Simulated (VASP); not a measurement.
All values below come from PW91 GGA, VASP's PBE PAW potentials (set 64) (plane waves; VASP).

VASP input:

File POSCAR:
```
Be2C
3.029470
  0.0000000000   0.7071066880   0.7071066880
  0.7071066880   0.0000000000   0.7071066880
  0.7071066880   0.7071066880   0.0000000000
Be C
2 1
Cart
  0.3535533440   0.3535533440   0.3535533440
  1.0606600321   1.0606600321   1.0606600321
  0.0000000000   0.0000000000   0.0000000000
```

KPOINTS:
```
kpoints
0
gamma
 9 9 9
0 0 0
```

INCAR:
```
SYSTEM  =  Be2C
PREC  =  Accurate; ENCUT  =  520; LREAL  =  .FALSE.
LASPH  =  .TRUE.
EDIFF  =  1E-7; NELM  =  100; ALGO  =  Normal
ISMEAR  =  0; SIGMA  =  0.05
GGA  =  91
ISIF  =  2
LWAVE  =  .FALSE.; LCHARG  =  .FALSE.
```

POTCAR, in this order: Be C (PBE.64 set). Program: vasp_std.

Predict the energy per atom (σ→0), pressure.

```json
{
  "energy per atom (σ→0)": "-5.819 eV/atom",
  "pressure": "6.93 GPa"
}
```

**OSZICAR**
```
...
DAV:   7    -0.174682558066E+02    0.57787E-01   -0.18758E-01   808   0.351E+00    0.129E+00
DAV:   8    -0.174583746060E+02    0.98812E-02   -0.10761E-02   568   0.150E+00    0.150E-01
DAV:   9    -0.174583970268E+02   -0.22421E-04   -0.65311E-05   920   0.789E-02    0.116E-01
DAV:  10    -0.174584274931E+02   -0.30466E-04   -0.16423E-04   648   0.115E-01    0.139E-02
DAV:  11    -0.174584221223E+02    0.53708E-05   -0.38490E-05   624   0.358E-02    0.204E-03
DAV:  12    -0.174584219702E+02    0.15213E-06   -0.67625E-07   632   0.928E-03    0.126E-03
DAV:  13    -0.174584219230E+02    0.47203E-07   -0.11367E-08   400   0.116E-03
   1 F= -.17458422E+02 E0= -.17458422E+02  d E =-.961966E-17
```

The compound is Be2C in the antifluorite structure. This cell is one point of a volume scan, at 0.97 of the reference volume.
